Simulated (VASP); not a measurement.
Data:

```yaml
crystal:
  lattice:
    - [0.00000, 2.87431, 2.87431]
    - [2.87431, 0.00000, 2.87431]
    - [2.87431, 2.87431, 0.00000]
  atoms:
    - { symbol: Ge, position: [0.99130, 0.00870, 0.99130] }
    - { symbol: Ge, position: [0.25000, 0.25000, 0.25000] }
```

All values below come from PBE GGA, VASP's PBE PAW potentials (set 64) (plane waves; VASP). Numerical set-up: 480 eV cut-off, 10×10×10 Γ-centred mesh, first-order Methfessel-Paxton smearing of 0.10 eV, potentials Ge_d.

Problem. Give the force on each atom (eV/Å).

Solution. 
```
atom     Fx      Fy     Fz
----  -----  ------  -----
Ge1   0.000   0.499  0.000
Ge2   0.000  -0.499  0.000
```

Problem. Give the stress tensor in GPa (positive for a compressed cell).

Solution. 
```
 0.35   0.00  -1.32
 0.00   0.30   0.00
-1.32   0.00   0.35
```
The pressure is its mean diagonal, 0.33 GPa.

The compound is Ge in the diamond structure. This cell was strained or had an atom moved on purpose.
